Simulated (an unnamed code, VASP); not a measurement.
# H9C3NO2 (ionic liquid ethylammonium formate at 450 K): VASP beside the unnamed code, part 2 of 2

One calculation is typed for both programs; each brings its own data sets. How far apart do they land? Of the first pair: The structure shown is the start of the unnamed-code relaxation below; VASP solves that cell, so the two are compared at the walk's first step.

VASP 6.6.1 and the unnamed code.

So far: Set-up; the unnamed code: relaxation, PBE with D3(BJ).

### 3. VASP: single point, PBE with D3(BJ), start cell, pair 1

Level of this step: PBE with D3(BJ); plane waves and PAW (C, N, H, O) (VASP).

The same cell, functional and mesh now go to VASP, with its own data sets.

Lines of VASP's logs that name or quote its potential files are left out.

Input file INCAR:

```
SYSTEM = H9C3NO2
PREC = Accurate
ENCUT = 520
EDIFF = 1E-06
NELM = 120
ISMEAR = 0
SIGMA = 0.01
LREAL = Auto
ALGO = Normal
GGA = PE
IVDW = 12
NBANDS = 442
LORBIT = 11
LWAVE = .FALSE.
LCHARG = .FALSE.
ISIF = 2
LASPH = .TRUE.
GGA_COMPAT = .FALSE.
EFERMI = MIDGAP
```

Input file POSCAR:

```
H9C3NO2
1.0
   12.9913800000      0.0000000000      0.0000000000
    0.0000000000     12.9913800000      0.0000000000
    0.0000000000      0.0000000000     12.9913800000
C N H O
45 15 135 30
Direct
    0.8150866190      0.8553132924      0.5409663946
    0.8033865532      0.8710698940      0.4342725715
    0.4573725039      0.7337711621      0.0129316516
    0.5596480128      0.7317467428      0.9650014086
    0.4800105916      0.5006011679      0.1773637597
    0.5527203423      0.4241889622      0.2241409304
    0.4587118536      0.3265472952      0.5356705754
    0.5728105867      0.2931328312      0.5239705097
    0.7113178123      0.1334115390      0.8547821709
    0.7833424933      0.1695431894      0.9386223788
    0.3862561175      0.3827230056      0.8080434873
    0.3892273184      0.3964397932      0.9213032026
    0.9074632564      0.9242282190      0.7735128986
    0.9987622562      0.8552132260      0.7522295553
    0.8882505169      0.6027689129      0.4114189563
    0.8593929205      0.4885778108      0.4256437730
    0.1834601097      0.2315227482      0.6117825820
    0.0711779657      0.2252801473      0.6418178823
    0.1545871185      0.6082417726      0.2729733100
    0.1803118683      0.7045209978      0.2148732467
    0.5788761471      0.9901334577      0.3481616272
    0.4990462907      0.9550563528      0.2643368141
    0.3764419176      0.8722168084      0.7259428944
    0.3433199552      0.9830595364      0.7166598160
    0.4158680602      0.5808312897      0.5002470869
    0.3858173651      0.6917202022      0.5186977827
    0.1157613741      0.1333961442      0.3083429166
    0.1230662178      0.1124591845      0.1998017147
    0.0525502295      0.3952005099      0.8730481288
    0.9508689608      0.4430399234      0.8473310765
[... 189 atom lines left out ...]
    0.0699309850      0.8647426216      0.4919261849
    0.1218038422      0.0183198398      0.5506266463
    0.8042332685      0.2329236771      0.5171583003
    0.8704925882      0.1410396740      0.3821687919
    0.7020886157      0.3642184279      0.8161334670
    0.6938369904      0.3968400586      0.9906029998
```

Input file KPOINTS:

```
Automatic mesh
0
Gamma
1 1 1
0 0 0
```

Potentials, in the order of the species: C, N, H and O (PBE family, release 64).

Launch:

```console
export OMP_NUM_THREADS=3
mpirun -np 1 vasp_gam
```

Numbers of over 12 decimals in the logs are rounded to 6 here.

The log of the run:

```text
[banner, memory and clock lines left out]
running    1 mpi-ranks, on    1 nodes
[...]
Offloading initialized ...    1 GPUs detected
[...]
LDA part: xc-table for (Slater+PW92), standard interpolation
 POSCAR, INCAR and KPOINTS ok, starting setup
[...]
entering main loop
       N       E                     dE             d eps       ncg     rms          rms(c)
DAV:   1     0.422323300395E+04    0.42232E+04   -0.29990E+05   908   0.120E+03
DAV:   2    -0.842790118108E+03   -0.50660E+04   -0.47868E+04  1102   0.293E+02
DAV:   3    -0.133787369042E+04   -0.49508E+03   -0.49047E+03  1112   0.941E+01
DAV:   4    -0.134873976868E+04   -0.10866E+02   -0.10827E+02  1104   0.156E+01
[...]
DAV:  18    -0.123334254267E+04    0.36706E-05   -0.13217E-05  1080   0.845E-03    0.698E-03
DAV:  19    -0.123334254044E+04    0.22379E-05   -0.24854E-06   936   0.489E-03    0.354E-03
DAV:  20    -0.123334253959E+04    0.84400E-06   -0.22654E-06   920   0.332E-03
   1 F= -.12442288E+04 E0= -.12442288E+04  d E =0.000000E+00
```

OUTCAR, selected parts (step 3):

```text
  FREE ENERGIE OF THE ION-ELECTRON SYSTEM (eV)
  ---------------------------------------------------
  free  energy   TOTEN  =     -1244.2288398937 eV

  energy  without entropy=    -1244.2288398937  energy(sigma->0) =    -1244.22883989
```

The run ends at a pressure of 2.87 GPa, with forces up to 4.4 eV/Å.

### 4. Side by side

Known differences besides the potentials themselves: fixed occupations in the unnamed code, narrow Gaussian smearing in VASP; the cutoff is 420 eV in the unnamed code and 520 eV in VASP (PREC = Accurate, projectors in real space). Total energies have different zeros and are not compared.

Forces on 9 of the 225 atoms, those with the largest forces and the largest differences (eV/Å; atoms numbered as in POSCAR):

| atom | unnamed code x, y, z | VASP x, y, z |
| --- | --- | --- |
| C37 | 3.884, -0.196, 1.286 | 3.615, -0.093, 1.352 |
| C40 | 2.995, 0.208, -2.771 | 3.293, 0.367, -2.881 |
| N49 | -1.245, -4.180, 0.412 | -1.215, -4.155, 0.453 |
| N53 | 1.246, 3.554, -1.677 | 1.257, 3.540, -1.641 |
| N60 | 2.393, 3.584, 0.817 | 2.350, 3.551, 0.867 |
| H152 | 1.095, 1.111, -4.145 | 1.091, 1.109, -4.143 |
| O206 | -0.754, -1.926, 0.228 | -1.101, -2.027, 0.426 |
| O214 | 0.242, -1.443, 3.746 | 0.283, -1.656, 4.111 |
| O215 | -1.507, 0.524, -1.329 | -1.835, 0.583, -1.588 |

The forces differ by 84 meV/Å r.m.s., which is 7.9 % of the r.m.s. force of 1.062 eV/Å (both taken over all components).

### 5. The unnamed code: relaxation, PBE with D3(BJ)

This run makes the geometry at which the two programs are then compared. The cell compared in this pair holds 2140.64 Å³, against 2192.63 Å³ for the pair before.

The structure compared here is the end of the unnamed-code relaxation.

This is the run of step 2 again, met here at its other cell.

### 6. VASP: single point, PBE with D3(BJ), relaxed cell, pair 2

The same cell, functional and mesh now go to VASP, with its own data sets.

Edit INCAR of step 3 so:

```diff
@@ -2,3 +2,3 @@
 PREC = Accurate
-ENCUT = 520
+ENCUT = 600
 EDIFF = 1E-06
```

Input file POSCAR:

```
H9C3NO2
1.0
   12.9752040000      0.2478450000      0.2859590000
    0.2478450000     12.8319050000     -0.2362820000
    0.2859590000     -0.2362820000     12.8725760000
C N H O
45 15 135 30
Direct
    0.8303300000      0.8224300000      0.5236900000
    0.8533400000      0.8314800000      0.4080000000
    0.4471100000      0.7382000000      0.9872900000
    0.5565800000      0.7218900000      0.9415200000
    0.4668900000      0.5474700000      0.1973300000
    0.5397200000      0.4689900000      0.2443900000
    0.4584000000      0.3817500000      0.5785400000
    0.5691600000      0.3536900000      0.5423300000
    0.7590800000      0.0735500000      0.8659700000
    0.7779800000      0.1480500000      0.9567700000
    0.4028000000      0.3119500000      0.8461100000
    0.3960200000      0.3285700000      0.9633500000
    0.9735900000      0.9247200000      0.7399000000
    0.0475700000      0.8339600000      0.7591900000
    0.8781200000      0.5492900000      0.3845700000
    0.8653100000      0.4397200000      0.4219200000
    0.1967300000      0.2246500000      0.6512400000
    0.0798000000      0.2220500000      0.6548000000
    0.1637200000      0.5846500000      0.2588700000
    0.1964800000      0.6860500000      0.2126900000
    0.5875300000      0.0494800000      0.3270000000
    0.4907300000      0.9904100000      0.3077600000
    0.3304500000      0.8374600000      0.7434400000
    0.3227800000      0.9437800000      0.6960700000
    0.3851200000      0.6475300000      0.4793400000
    0.4264500000      0.7545900000      0.4608200000
    0.0834000000      0.1809900000      0.3039400000
    0.1049400000      0.1262600000      0.1988500000
    0.0428300000      0.3925500000      0.8781800000
    0.9276400000      0.3884300000      0.8638300000
[... 189 atom lines left out ...]
    0.1412300000      0.8421000000      0.4452100000
    0.1107300000      0.0043200000      0.5154300000
    0.8206600000      0.2213600000      0.5465600000
    0.8619200000      0.0977700000      0.4210700000
    0.6769100000      0.3866800000      0.8144600000
    0.6505300000      0.4248600000      0.9856900000
```

KPOINTS is that of step 3.

The log of the run:

```text
[... set-up lines as in an earlier step ...]
 entering main loop
       N       E                     dE             d eps       ncg     rms          rms(c)
DAV:   1     0.449818091726E+04    0.44982E+04   -0.32412E+05   892   0.135E+03
DAV:   2    -0.822572965429E+03   -0.53208E+04   -0.50482E+04  1110   0.306E+02
DAV:   3    -0.134613151758E+04   -0.52356E+03   -0.51888E+03  1104   0.987E+01
DAV:   4    -0.135784580845E+04   -0.11714E+02   -0.11672E+02  1112   0.163E+01
[...]
DAV:  18    -0.125064104568E+04    0.16210E-05   -0.18850E-05  1056   0.765E-03    0.902E-03
DAV:  19    -0.125064104415E+04    0.15346E-05   -0.17778E-06   896   0.457E-03    0.507E-03
DAV:  20    -0.125064104363E+04    0.51811E-06   -0.36526E-06  1032   0.372E-03
   1 F= -.12617505E+04 E0= -.12617505E+04  d E =0.000000E+00
```

Hardware: 1 × NVIDIA H100 80GB HBM3 (shared with other runs) with 1 MPI rank × 3 threads of AMD EPYC 7R13 (Zen 3), shared host.

From OUTCAR (step 6):

```text
  FREE ENERGIE OF THE ION-ELECTRON SYSTEM (eV)
  ---------------------------------------------------
  free  energy   TOTEN  =     -1261.7504504928 eV

  energy  without entropy=    -1261.7504504928  energy(sigma->0) =    -1261.75045049
```

The run ends at a pressure of 0.10 GPa, with forces up to 0.38 eV/Å.

### 7. Side by side

What differs besides the data sets and the points named for the pairs above, as far as they apply: the cutoff is 420 eV in the unnamed code and 600 eV in VASP (PREC = Accurate, projectors in real space). Total energies have different zeros and are not compared.

Compared:

| quantity | unnamed code | VASP | difference |
| --- | --- | --- | --- |
| pressure (GPa) | 0.00 | 0.10 | -0.10 |
| gap on the k mesh (eV) | 4.371 | 4.362 | +0.009 |

Forces on 7 of the 225 atoms, those with the largest forces and the largest differences (eV/Å; atoms numbered as in POSCAR):

| atom | unnamed code x, y, z | VASP x, y, z |
| --- | --- | --- |
| O198 | 0.003, -0.004, 0.006 | 0.229, -0.161, 0.183 |
| O204 | 0.000, -0.001, 0.002 | -0.130, -0.312, -0.099 |
| O215 | -0.003, 0.002, -0.001 | -0.154, 0.296, -0.131 |
| O218 | 0.009, -0.015, 0.011 | 0.131, -0.261, 0.226 |
| O220 | -0.014, -0.019, -0.014 | -0.107, -0.318, -0.106 |
| O221 | -0.008, 0.021, -0.001 | -0.175, 0.258, 0.124 |
| O223 | 0.003, 0.000, -0.008 | 0.212, -0.270, -0.161 |

The forces differ by 78 meV/Å r.m.s., where the r.m.s. force is 0.005 eV/Å in the unnamed code and 0.079 eV/Å in VASP: the atoms lie near their places of rest in the unnamed code, so a percentage would say little (all taken over all components). A gap on the mesh is an upper bound, since the band edges may lie between its points.

### 8. Outcome

| Item | Value |
| --- | --- |
| r.m.s. force difference (single point, PBE with D3(BJ), start cell, pair 1) | 7.9 % of the r.m.s. force |
| r.m.s. force difference (single point, PBE with D3(BJ), relaxed cell, pair 2) | 78 meV/Å |

In words: The r.m.s. force difference is 78 meV/Å (single point, PBE with D3(BJ), relaxed cell, pair 2), beyond the 12 meV/Å picked in this series as the mark of a large difference. What causes the difference of the single point, PBE with D3(BJ), start cell, pair 1 pair stays open here. What causes the difference of the single point, PBE with D3(BJ), relaxed cell, pair 2 pair stays open here. Such differences can come from data sets, numerical settings and the points named under the comparisons, not from the functional's error against experiment.

[Lines on the potential files, build, host, timing and source positions are cut from VASP's logs without a mark.]

[Logs are printed without paths, hosts, clocks, repeated set-up lines and the standing remarks that a program may print on its own settings, such as how far it seeks lower states.]

[Hosts, paths, dates, database ids (printed as entryN), source tags and the programs' standing remarks are cut or masked in the printed files.]

[VASP runs that did not converge can be left out without a line of their own.]
